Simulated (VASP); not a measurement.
Method: PBE GGA, VASP's PBE PAW potentials (set 64) (plane waves; VASP).

VASP ran on this input.

**KPOINTS**
```
Automatic mesh
0
Gamma
1 1 1
0 0 0
```

### INCAR
```
SYSTEM = Fe24S48
PREC = Normal
ENCUT = 400
EDIFF = 1E-6
NELM = 100
ALGO = Fast
LREAL = Auto
LASPH = .TRUE.
ISMEAR = 0
SIGMA = 0.05
GGA = PE
LMAXMIX = 4
LWAVE = .FALSE.
LCHARG = .FALSE.
NELMIN = 4
SYMPREC = 1E-4
LVHAR = .TRUE.
LORBIT = 11
```

### POSCAR
```
Fe24S48
1
    8.8785527114     0.0000000000     0.0000000000
    0.0000000000    10.8211418702     0.0000000000
    0.0000000000     0.0000000000    10.1716565866
Fe S
24 48
Direct
  0.2500000000   0.2500000000   0.1666670000
  0.0000000000   0.0000000000   0.0000000000
  0.2500000000   0.2500000000   0.5000000000
  0.0000000000   0.0000000000   0.3333330000
  0.2500000000   0.2500000000   0.8333330000
  0.0000000000   0.0000000000   0.6666670000
  0.2500000000   0.7500000000   0.1666670000
  0.0000000000   0.5000000000   0.0000000000
  0.2500000000   0.7500000000   0.5000000000
  0.0000000000   0.5000000000   0.3333330000
  0.2500000000   0.7500000000   0.8333330000
  0.0000000000   0.5000000000   0.6666670000
  0.7500000000   0.2500000000   0.1666670000
  0.5000000000   0.0000000000   0.0000000000
  0.7500000000   0.2500000000   0.5000000000
  0.5000000000   0.0000000000   0.3333330000
  0.7500000000   0.2500000000   0.8333330000
  0.5000000000   0.0000000000   0.6666670000
  0.7500000000   0.7500000000   0.1666670000
  0.5000000000   0.5000000000   0.0000000000
  0.7500000000   0.7500000000   0.5000000000
  0.5000000000   0.5000000000   0.3333330000
  0.7500000000   0.7500000000   0.8333330000
  0.5000000000   0.5000000000   0.6666670000
  0.1476301279   0.4375560664   0.1666670000
  0.3523698721   0.0624439336   0.1666670000
  0.3976301279   0.3124439336   0.0000000000
  0.1023698721   0.1875560664   0.0000000000
  0.1476301279   0.4375560664   0.5000000000
  0.3523698721   0.0624439336   0.5000000000
  0.3976301279   0.3124439336   0.3333330000
  0.1023698721   0.1875560664   0.3333330000
  0.1476301279   0.4375560664   0.8333330000
  0.3523698721   0.0624439336   0.8333330000
  0.3976301279   0.3124439336   0.6666670000
  0.1023698721   0.1875560664   0.6666670000
  0.1476301279   0.9375560664   0.1666670000
  0.3523698721   0.5624439336   0.1666670000
  0.3976301279   0.8124439336   0.0000000000
  0.1023698721   0.6875560664   0.0000000000
  0.1476301279   0.9375560664   0.5000000000
  0.3523698721   0.5624439336   0.5000000000
  0.3976301279   0.8124439336   0.3333330000
  0.1023698721   0.6875560664   0.3333330000
  0.1476301279   0.9375560664   0.8333330000
  0.3523698721   0.5624439336   0.8333330000
  0.3976301279   0.8124439336   0.6666670000
  0.1023698721   0.6875560664   0.6666670000
  0.6476301279   0.4375560664   0.1666670000
  0.8523698721   0.0624439336   0.1666670000
  0.8976301279   0.3124439336   0.0000000000
  0.6023698721   0.1875560664   0.0000000000
  0.6476301279   0.4375560664   0.5000000000
  0.8523698721   0.0624439336   0.5000000000
  0.8976301279   0.3124439336   0.3333330000
  0.6023698721   0.1875560664   0.3333330000
  0.6476301279   0.4375560664   0.8333330000
  0.8523698721   0.0624439336   0.8333330000
  0.8976301279   0.3124439336   0.6666670000
  0.6023698721   0.1875560664   0.6666670000
  0.6476301279   0.9375560664   0.1666670000
  0.8523698721   0.5624439336   0.1666670000
  0.8976301279   0.8124439336   0.0000000000
  0.6023698721   0.6875560664   0.0000000000
  0.6476301279   0.9375560664   0.5000000000
  0.8523698721   0.5624439336   0.5000000000
  0.8976301279   0.8124439336   0.3333330000
  0.6023698721   0.6875560664   0.3333330000
  0.6476301279   0.9375560664   0.8333330000
  0.8523698721   0.5624439336   0.8333330000
  0.8976301279   0.8124439336   0.6666670000
  0.6023698721   0.6875560664   0.6666670000
```

POTCAR, in this order: Fe S (PBE.64 set). Program: vasp_gam. Read from the step before: WAVECAR.

The run wrote:

**OSZICAR**
```
       N       E                     dE             d eps       ncg     rms          rms(c)
DAV:   1    -0.432234717244E+03   -0.43223E+03   -0.16750E-04   888   0.491E-02    0.482E-02
RMM:   2    -0.432234758903E+03   -0.41659E-04   -0.75290E-04   598   0.806E-02    0.783E-02
RMM:   3    -0.432234684577E+03    0.74327E-04   -0.19463E-04   631   0.528E-02    0.729E-03
RMM:   4    -0.432234685798E+03   -0.12213E-05   -0.25744E-05   641   0.754E-03    0.528E-03
RMM:   5    -0.432234686146E+03   -0.34835E-06   -0.28505E-06   491   0.318E-03
   1 F= -.43223469E+03 E0= -.43223469E+03  d E =-.424982E-15
```

**OUTCAR**
```
------------------------ aborting loop because EDIFF is reached ----------------------------------------
  FORCE on cell =-STRESS in cart. coord.  units (eV):
  Direction    XX          YY          ZZ          XY          YZ          ZX
  --------------------------------------------------------------------------------------
  Total       -1.4260592     -1.2084448      2.1444524      0.0000000      0.0000000      0.0000000
  in kB       -2.3379821     -1.9812097      3.5157666      0.0000000      0.0000000      0.0000000
  external PRESSURE =      -0.2678084 kB  Pullay stress =       0.0000000 kB
  volume of cell :      977.25
      direct lattice vectors                 reciprocal lattice vectors
     8.878552711  0.000000000  0.000000000     0.112630970  0.000000000  0.000000000
     0.000000000 10.821141870  0.000000000     0.000000000  0.092411689  0.000000000
     0.000000000  0.000000000 10.171656587     0.000000000  0.000000000  0.098312403
  FREE ENERGIE OF THE ION-ELECTRON SYSTEM (eV)
  ---------------------------------------------------
  free  energy   TOTEN  =      -432.2346861463 eV

  energy  without entropy=     -432.2346861463  energy(sigma->0) =     -432.23468615

 total charge

# of ion       s       p       d       tot
------------------------------------------
    1        0.438   0.659   6.505   7.602
    2        0.438   0.659   6.505   7.602
    3        0.438   0.659   6.505   7.602
    4        0.438   0.659   6.505   7.602
    5        0.438   0.659   6.505   7.602
    6        0.438   0.659   6.505   7.602
    7        0.438   0.659   6.505   7.602
    8        0.438   0.659   6.505   7.602
    9        0.438   0.659   6.505   7.602
   10        0.438   0.659   6.505   7.602
   11        0.438   0.659   6.505   7.602
   12        0.438   0.659   6.505   7.602
   13        0.438   0.659   6.505   7.602
   14        0.438   0.659   6.505   7.602
   15        0.438   0.659   6.505   7.602
   16        0.438   0.659   6.505   7.602
   17        0.438   0.659   6.505   7.602
   18        0.438   0.659   6.505   7.602
   19        0.438   0.659   6.505   7.602
   20        0.438   0.659   6.505   7.602
   21        0.438   0.659   6.505   7.602
   22        0.438   0.659   6.505   7.602
   23        0.438   0.659   6.505   7.602
   24        0.438   0.659   6.505   7.602
   25        1.347   2.295   0.000   3.642
   26        1.347   2.295   0.000   3.642
   27        1.347   2.295   0.000   3.642
   28        1.347   2.295   0.000   3.642
   29        1.347   2.295   0.000   3.642
   30        1.347   2.295   0.000   3.642
   31        1.347   2.295   0.000   3.642
   32        1.347   2.295   0.000   3.642
   33        1.347   2.295   0.000   3.642
   34        1.347   2.295   0.000   3.642
   35        1.347   2.295   0.000   3.642
   36        1.347   2.295   0.000   3.642
   37        1.347   2.295   0.000   3.642
   38        1.347   2.295   0.000   3.642
   39        1.347   2.295   0.000   3.642
   40        1.347   2.295   0.000   3.642
   41        1.347   2.295   0.000   3.642
   42        1.347   2.295   0.000   3.642
   43        1.347   2.295   0.000   3.642
   44        1.347   2.295   0.000   3.642
   45        1.347   2.295   0.000   3.642
   46        1.347   2.295   0.000   3.642
   47        1.347   2.295   0.000   3.642
   48        1.347   2.295   0.000   3.642
   49        1.347   2.295   0.000   3.642
   50        1.347   2.295   0.000   3.642
   51        1.347   2.295   0.000   3.642
   52        1.347   2.295   0.000   3.642
   53        1.347   2.295   0.000   3.642
   54        1.347   2.295   0.000   3.642
   55        1.347   2.295   0.000   3.642
   56        1.347   2.295   0.000   3.642
   57        1.347   2.295   0.000   3.642
   58        1.347   2.295   0.000   3.642
   59        1.347   2.295   0.000   3.642
   60        1.347   2.295   0.000   3.642
   61        1.347   2.295   0.000   3.642
   62        1.347   2.295   0.000   3.642
   63        1.347   2.295   0.000   3.642
   64        1.347   2.295   0.000   3.642
   65        1.347   2.295   0.000   3.642
   66        1.347   2.295   0.000   3.642
   67        1.347   2.295   0.000   3.642
   68        1.347   2.295   0.000   3.642
   69        1.347   2.295   0.000   3.642
   70        1.347   2.295   0.000   3.642
   71        1.347   2.295   0.000   3.642
   72        1.347   2.295   0.000   3.642
--------------------------------------------------
tot         75.148 125.982 156.119 357.249
```
(Selected blocks of OUTCAR.)

The supercell is sampled at Γ alone, which is coarse: total energies, pressure and levels can be off, energies of defects by several tenths of an eV.

The cell is a supercell, built from a database entry that may be metastable or hypothetical. The run is not spin-polarised, so no magnetic state was tried.
